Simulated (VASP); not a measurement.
# CaZrN2 (P3m1) in VASP: settings compared

Aim: see how the results for CaZrN2 move with the level of theory and the settings. Levels: PBE, r2SCAN. Tasks: single point.

Everything below comes from runs of VASP 6.6.1. Logs are shortened: lines on timing, memory, paths and dates and some standing lists are left out, and cuts for length are marked.

## (1) The cell of the first run

It takes space group P3m1 (No. 156, trigonal). The conventional cell has a = 3.700 Å, b = 3.700 Å, c = 5.668 Å, α = 90.00°, β = 90.00°, γ = 120.00°. Ca (site symmetry 3m) has 4 N at 2.27 to 2.50 Å within 3.0 Å. Within 2.6 Å of Zr (site symmetry 3m) lie 4 N at 1.93 to 2.19 Å. Within 2.9 Å of N (site symmetry 3m) lie 3 Zr at 2.19 Å and 1 Ca at 2.50 Å. N (site symmetry 3m) has 1 Zr at 1.93 Å and 3 Ca at 2.27 Å within 2.6 Å.

## (2) Single point, PBE

INCAR reads:

```
SYSTEM = CaZrN2
PREC = Accurate
ENCUT = 600
EDIFF = 1E-6
ISMEAR = 0
SIGMA = 0.01
LREAL = .False.
LASPH = .True.
NELM = 120
ALGO = Normal
ISIF = 2
LWAVE = .False.
LCHARG = .False.
GGA = PE
NBANDS = 24
GGA_COMPAT = .False.
```

KPOINTS reads:

```
Automatic mesh
0
Gamma
  6 6 2
  0 0 0
```

POSCAR reads:

```
CaZrN2
1.0
    3.6999865912      0.0000000000      0.0000000000
   -1.8499932956      3.2042823816      0.0000000000
    0.0000000000      0.0000000000      5.6684599364
Ca Zr N
1 1 2
Direct
    0.3333333333      0.6666666667     -0.0207275287
    0.6666666667      0.3333333333      0.5051522398
    0.3333333333      0.6666666667      0.4205121771
    0.6666666667      0.3333333333      0.8450631118
```

Potentials or basis: VASP PAW PBE potentials, release 64 (Ca_sv, Zr_sv, N).

The run is started by

```
$ cat potpaw_PBE.64/Ca_sv/POTCAR potpaw_PBE.64/Zr_sv/POTCAR potpaw_PBE.64/N/POTCAR > POTCAR
$ mpirun -np 1 vasp_std > vasp.out
```

OUTCAR:

```text
SYSTEM = CaZrN2
   PREC = Accurate
   ENCUT = 600
   EDIFF = 1E-6
   ISMEAR = 0
   LREAL = .False.
   LASPH = .True.
   NELM = 120
   ISIF = 2
   GGA = PE

 ion  position               nearest neighbor table
   1  0.333  0.667  0.979-   4 2.27   4 2.27   4 2.27   2 3.43   2 3.43   2 3.43
   2  0.667  0.333  0.505-   4 1.93   3 2.19   3 2.19   3 2.19   1 3.43   1 3.43   1 3.43
   3  0.333  0.667  0.421-   2 2.19   2 2.19   2 2.19
   4  0.667  0.333  0.845-   2 1.93   1 2.27   1 2.27   1 2.27

  LATTYP: Found a hexagonal cell.
 ALAT       =     3.6999865912
 C/A-ratio  =     1.5320217511

  Lattice vectors:

 A1 = (   3.6999865912,   0.0000000000,   0.0000000000)
 A2 = (  -1.8499932956,   3.2042823816,   0.0000000000)
 A3 = (   0.0000000000,   0.0000000000,   5.6684599364)

Analysis of symmetry for initial positions (statically):
=====================================================================
 Subroutine PRICEL returns:
 Original cell was already a primitive cell.

 Routine SETGRP: Setting up the symmetry group for a
 hexagonal supercell.

 Subroutine GETGRP returns: Found  6 space group operations
 (whereof  6 operations were pure point group operations)
 out of a pool of 24 trial point group operations.

The static configuration has the point symmetry C_3v.

Analysis of symmetry for dynamics (positions and initial velocities):
=====================================================================
 Subroutine PRICEL returns:
 Original cell was already a primitive cell.

 Routine SETGRP: Setting up the symmetry group for a
 hexagonal supercell.

 Subroutine GETGRP returns: Found  6 space group operations
 (whereof  6 operations were pure point group operations)
 out of a pool of 24 trial point group operations.

The dynamic configuration has the point symmetry C_3v.

 Subroutine INISYM returns: Found  6 space group operations
 (whereof  6 operations are pure point group operations),
 and found     1 'primitive' translations

----------------------------------------------------------------------------------------

                                     Primitive cell

  volume of cell :      67.2041

  direct lattice vectors                    reciprocal lattice vectors
     3.699986591  0.000000000  0.000000000     0.270271250  0.156041179  0.000000000
    -1.849993296  3.204282382  0.000000000     0.000000000  0.312082358  0.000000000
     0.000000000  0.000000000  5.668459936     0.000000000  0.000000000  0.176414760

  length of vectors
     3.699986591  3.699986591  5.668459936     0.312082358  0.312082358  0.176414760

[... 74 lines left out ...]
   LREAL  =      F    real-space projection
   EDIFFG = 0.1E-04   stopping-criterion for IOM
   NSW    =      0    number of steps for IOM
   IBRION =     -1    ionic relax: 0-MD 1-quasi-New 2-CG
   NFREE  =      0    steps in history (QN), initial steepest desc. (CG)
   ISIF   =      2    stress and relaxation
   ISYM   =      2    0-nonsym 1-usesym 2-fastsym
   POTIM  = 0.5000    time-step for ionic-motion
   TEBEG  =    0.0;   TEEND  =   0.0 temperature during run
   PSTRESS=    0.0 pullay stress
   NELECT =      32.0000    total number of electrons
   NUPDOWN=      -1.0000    fix difference up-down
   EMIN   =  10.00;   EMAX   =-10.00  energy-range for DOS
   EFERMI =   0.00;   METHOD = LEGACY
   ISMEAR =     0;   SIGMA  =   0.01  broadening in eV -4-tet -1-fermi 0-gaus
   EFERMI_NEDOS =   21; number of points for ismear=-14 and -15
   IALGO  =     38    algorithm
   IMIX   =      4    mixing-type and parameters
     AMIX     =   0.40;   BMIX     =  1.00
     AMIX_MAG =   1.60;   BMIX_MAG =  1.00
  volume/ion in A,a.u.               =      16.80       113.38
  Fermi-wavevector in a.u.,A,eV,Ry     =   1.278379  2.415785 22.235346  1.634252
  Thomas-Fermi vector in A             =   2.410925
   LORBIT       =      0    0 simple, 1 ext, 2 COOP (PROOUT), +10 PAW based schemes
   GGA     = PE    functional components
   LHFCALC =     F    Hartree Fock is set to
   AEXX    =    0.0000 exact exchange contribution
   IVDW    =     0    specifies the selected vdW correction
   LEPSILON=     F    determine dielectric tensor
   LRPA    =     F    only Hartree local field effects (RPA)
 non-spin polarized calculation
 Gauss-broadening in eV      SIGMA  =   0.01
  energy-cutoff  :      600.00
  volume of cell :       67.20
 maximum number of plane-waves:      2261
 NGX is ok and might be reduce to    30
   NGX = 15   NGY = 15   NGZ = 23

 number of electron      32.0000001 magnetization

 Free energy of the ion-electron system (eV)
  ---------------------------------------------------
  ext. energy  EPLUGINS =         0.00000000
  ---------------------------------------------------
  free energy    TOTEN  =       -32.34303367 eV

  energy without entropy =      -32.34303367  energy(sigma->0) =      -32.34303367

 E-fermi :   4.0352     XC(G=0):  -9.9413

 val. band max:        3.9032345838   @ k =   0.3333   0.3333   0.5000
 cond. band min:       5.9097165794   @ k =   0.3333   0.3333   0.0000
 fundamental gap:      2.0064819955
 Fermi energy:         4.0352499322

 k-point     1 :       0.0000    0.0000    0.0000
  band No.  band energies     occupation
      1     -43.5244      2.00000
      2     -34.0688      2.00000
      3     -21.8311      2.00000
      4     -21.5384      2.00000
      5     -21.5384      2.00000
      6     -15.2456      2.00000
[... 367 lines left out ...]
     23      10.9450      0.00000
     24      11.0797      0.00000

------------------------ aborting loop because EDIFF is reached ----------------------------------------

  FORCE on cell =-STRESS in cart. coord.  units (eV):
  Direction    XX          YY          ZZ          XY          YZ          ZX
  --------------------------------------------------------------------------------------
  -------------------------------------------------------------------------------------
  Total        0.4690726      0.4690726      1.2140220      0.0000000     -0.0000000     -0.0000000
  in kB       11.1829052     11.1829052     28.9428378      0.0000000     -0.0000000     -0.0000000
  external PRESSURE =      17.1028828 kB  Pullay stress =       0.0000000 kB

 VOLUME and BASIS-vectors are now :
 -----------------------------------------------------------------------------
  energy-cutoff  :      600.00
  volume of cell :       67.20
      direct lattice vectors                 reciprocal lattice vectors
     3.699986591  0.000000000  0.000000000     0.270271250  0.156041179  0.000000000
    -1.849993296  3.204282382  0.000000000     0.000000000  0.312082358  0.000000000
     0.000000000  0.000000000  5.668459936     0.000000000  0.000000000  0.176414760

 POSITION                                       TOTAL-FORCE (eV/Angst)
 -----------------------------------------------------------------------------------
     -0.00000      2.13619      5.55097         0.000000      0.000000      0.031740
      1.84999      1.06809      2.86344        -0.000000      0.000000     -0.119727
     -0.00000      2.13619      2.38366         0.000000     -0.000000     -0.018800
      1.84999      1.06809      4.79021         0.000000     -0.000000      0.106786
 -----------------------------------------------------------------------------------
    total drift:                               -0.000000      0.000000     -0.000038

  FREE ENERGIE OF THE ION-ELECTRON SYSTEM (eV)
  ---------------------------------------------------
  free  energy   TOTEN  =       -32.3430336740 eV

  energy  without entropy=      -32.3430336740  energy(sigma->0) =      -32.34303367
```

OSZICAR:

```text
N       E                     dE             d eps       ncg     rms          rms(c)
DAV:   1     0.317811510436E+03    0.31781E+03   -0.17584E+04   672   0.145E+03
DAV:   2    -0.123326006630E+02   -0.33014E+03   -0.30931E+03   776   0.405E+02
DAV:   3    -0.395435087893E+02   -0.27211E+02   -0.26886E+02  1120   0.106E+02
DAV:   4    -0.409760002043E+02   -0.14325E+01   -0.14307E+01   912   0.201E+01
DAV:   5    -0.410097985389E+02   -0.33798E-01   -0.33797E-01   984   0.293E+00    0.267E+01
DAV:   6    -0.324986908160E+02    0.85111E+01   -0.44460E+01   904   0.365E+01    0.925E+00
DAV:   7    -0.323964375146E+02    0.10225E+00   -0.53554E+00   928   0.125E+01    0.737E+00
DAV:   8    -0.323694031853E+02    0.27034E-01   -0.81672E-01   904   0.579E+00    0.125E+00
DAV:   9    -0.323452531064E+02    0.24150E-01   -0.12268E-01   872   0.236E+00    0.785E-01
DAV:  10    -0.323414679548E+02    0.37852E-02   -0.27486E-02   888   0.123E+00    0.496E-01
DAV:  11    -0.323429066493E+02   -0.14387E-02   -0.42139E-03   944   0.430E-01    0.160E-01
DAV:  12    -0.323429391023E+02   -0.32453E-04   -0.76434E-04   912   0.228E-01    0.553E-02
DAV:  13    -0.323430252003E+02   -0.86098E-04   -0.15439E-04   872   0.797E-02    0.143E-02
DAV:  14    -0.323430316946E+02   -0.64943E-05   -0.14159E-05   848   0.260E-02    0.696E-03
DAV:  15    -0.323430333778E+02   -0.16832E-05   -0.36391E-06   616   0.117E-02    0.345E-03
DAV:  16    -0.323430336740E+02   -0.29615E-06   -0.92349E-07   600   0.724E-03
   1 F= -.32343034E+02 E0= -.32343034E+02  d E =-.320666E-79
```

stdout:

```text
POSCAR found type information on POSCAR CaZrN
 POSCAR found :  3 types and       4 ions
 scaLAPACK will be used
 LDA part: xc-table for (Slater+PW92), standard interpolation
 POSCAR, INCAR and KPOINTS ok, starting setup
 FFT: planning ... GRIDC
 FFT: planning ... GRID_SOFT
 FFT: planning ... GRID
 WAVECAR not read
 entering main loop
```

Wall time 98 s (1 thread of Intel Xeon 8259CL, shared host); peak memory 0.21 GiB.

What came out:

```
Free energy            : -32.3430 eV
Pressure               : 1.7 GPa
Largest force          : 0.120 eV/Å
Band gap on the k mesh : 2.01 eV (least direct gap 2.04 eV)
```

Forces on the atoms (eV/Å):
```
Ca   0.000  0.000  0.032
Zr   0.000  0.000 -0.120
N    0.000  0.000 -0.019
N    0.000  0.000  0.107
```

Levels at points of the mesh, in eV from the valence-band top:
| k point | band 13 | band 14 | band 15 | band 16 | band 17 | band 18 | band 19 | band 20 |
| --- | --- | --- | --- | --- | --- | --- | --- | --- |
| (0.00, 0.00, 0.00) | -1.82 | -1.16 | -0.79 | -0.79 | 2.61 | 3.87 | 3.87 | 4.99 |
| (0.50, 0.00, 0.00) | -1.49 | -0.91 | -0.53 | -0.41 | 2.75 | 3.44 | 4.41 | 4.44 |
| (0.00, 0.00, 0.50) | -2.62 | -1.33 | -0.88 | -0.88 | 3.60 | 4.43 | 4.43 | 5.22 |
| (0.50, 0.00, 0.50) | -1.42 | -1.35 | -0.54 | -0.51 | 3.32 | 4.22 | 4.50 | 5.11 |

Caveat: the k points lie up to 0.55 Å⁻¹ apart.

## (3) Single point, PBE

INCAR reads:

```
PREC = Accurate ; ENCUT = 600
EDIFF = 1E-6 ; ISMEAR = 0
SIGMA = 0.01 ; LREAL = False
LASPH = True ; NELM = 120
ALGO = Normal ; ISIF = 2
LWAVE = False ; LCHARG = False
GGA = PE ; NBANDS = 24
GGA_COMPAT = False
```

KPOINTS reads:

```
regular mesh
0
Gamma
  6 6 4
```

POSCAR is that of step 2.

Potentials or basis: VASP PAW PBE potentials, release 64 (Ca_sv, Zr_sv, N).

The run is started by

```
$ cat potpaw_PBE.64/Ca_sv/POTCAR potpaw_PBE.64/Zr_sv/POTCAR potpaw_PBE.64/N/POTCAR > POTCAR
$ mpirun -np 1 vasp_std > vasp.out
```

It took 2.5 min on 1 thread of Intel Xeon 8259CL, shared host; peak memory 0.23 GiB.

The run converged. Its results:

* Free energy: -32.3769 eV
* Pressure: 1.5 GPa
* Largest force: 0.224 eV/Å
* Band gap on the k mesh: 2.02 eV (least direct gap 2.06 eV)

Forces in eV/Å, atoms in the order of the input:
```
Ca   0.000  0.000  0.043
Zr   0.000  0.000 -0.224
N    0.000  0.000  0.014
N    0.000  0.000  0.167
```

Stress tensor (GPa, compression positive):
```
1.20 0.00 0.00
0.00 1.20 0.00
0.00 0.00 2.13
```

Levels at points of the mesh, in eV from the valence-band top:
```
           k point  band 14  band 15  band 16  band 17  band 18  band 19
(0.00, 0.00, 0.00)    -1.18    -0.80    -0.80     2.62     3.89     3.89
(0.50, 0.00, 0.00)    -0.91    -0.53    -0.42     2.76     3.45     4.42
(0.00, 0.00, 0.50)    -1.33    -0.89    -0.89     3.61     4.44     4.44
(0.50, 0.00, 0.50)    -1.36    -0.53    -0.52     3.34     4.23     4.52
```

A k mesh can miss the band edges.

## (4) Single point, r2SCAN

POSCAR is that of step 3.

INCAR.step1 reads:

```
SYSTEM = CaZrN2
PREC = Accurate ; ENCUT = 660
ISMEAR = 0 ; SIGMA = 0.01
LREAL = .False. ; LASPH = .True.
NELM = 120 ; NBANDS = 24
GGA = PE ; ALGO = Normal
EDIFF = 1E-5 ; LWAVE = .True.
LCHARG = .False. ; GGA_COMPAT = .False.
```

INCAR.step2 reads:

```
SYSTEM = CaZrN2
PREC = Accurate ; ENCUT = 660
EDIFF = 1E-6 ; ISMEAR = 0
SIGMA = 0.01 ; LREAL = .False.
LASPH = .True. ; NELM = 120
ALGO = Normal ; ISIF = 2
LWAVE = .False. ; LCHARG = .True.
METAGGA = R2SCAN ; LMIXTAU = .True.
LELF = .True. ; LVHAR = .True.
NBANDS = 24 ; ISTART = 1
GGA_COMPAT = .False.
```

KPOINTS reads:

```
regular mesh
0
Gamma
  6 6 2
  0 0 0
```

The run is started by

```
$ cat potpaw_PBE.64/Ca_sv/POTCAR potpaw_PBE.64/Zr_sv/POTCAR potpaw_PBE.64/N/POTCAR > POTCAR
$ cp INCAR.step1 INCAR
$ mpirun -np 1 vasp_std > vasp.out
$ cp INCAR.step2 INCAR
$ mpirun -np 1 vasp_std > vasp.out
```

Run time: 5.2 min. Hardware: 1 thread of Intel Xeon 8259CL, shared host; peak memory 0.24 GiB.

The run converged. Its results:

* Free energy: -54.1377 eV
* Pressure: 0.8 GPa
* Largest force: 0.036 eV/Å
* Band gap on the k mesh: 2.31 eV (least direct gap 2.35 eV)

Forces on the atoms (eV/Å):
```
Ca   0.000  0.000  0.035
Zr   0.000  0.000  0.011
N    0.000  0.000 -0.011
N    0.000  0.000 -0.036
```

Stress tensor (GPa, compression positive):
```
0.51 0.00 0.00
0.00 0.51 0.00
0.00 0.00 1.44
```

Levels at points of the mesh, in eV from the valence-band top:
| k point | band 12 | band 13 | band 14 | band 15 | band 16 | band 17 | band 18 | band 19 | band 20 | band 21 |
| --- | --- | --- | --- | --- | --- | --- | --- | --- | --- | --- |
| (0.00, 0.00, 0.00) | -2.74 | -1.88 | -1.22 | -0.80 | -0.80 | 3.00 | 4.27 | 4.27 | 5.38 | 7.32 |
| (0.50, 0.00, 0.00) | -2.09 | -1.57 | -0.96 | -0.56 | -0.42 | 3.08 | 3.80 | 4.81 | 4.85 | 6.34 |
| (0.00, 0.00, 0.50) | -2.75 | -2.75 | -1.36 | -0.89 | -0.89 | 3.99 | 4.83 | 4.83 | 5.65 | 7.38 |
| (0.50, 0.00, 0.50) | -2.47 | -1.50 | -1.40 | -0.56 | -0.52 | 3.69 | 4.59 | 4.91 | 5.53 | 6.46 |

Caveat: the k points lie up to 0.55 Å⁻¹ apart; the PAW data sets were made with another functional, which shifts forces and pressure a little. A k mesh can miss the band edges.

## (5) The runs side by side

| level | k mesh | cutoff (eV) | gap on the mesh (eV) | pressure (GPa) | largest force (eV/Å) |
| --- | --- | --- | --- | --- | --- |
| PBE | 6 × 6 × 2 | 600 | 2.01 | 1.7 | 0.12 |
| PBE | 6 × 6 × 4 | 600 | 2.02 | 1.5 | 0.22 |
| r2SCAN | 6 × 6 × 2 | 660 | 2.31 | 0.8 | 0.04 |

Alike in all rows: task single point; potentials or basis VASP PAW PBE potentials, release 64 (Ca_sv, Zr_sv, N); no spin polarisation; cell as given; smearing gaussian 0.01 eV.

Caveats: some runs use coarse meshes; the PAW data sets were made with another functional, which shifts forces and pressure a little (at least some runs).

Absolute energies hang on the potentials; compare differences alone.
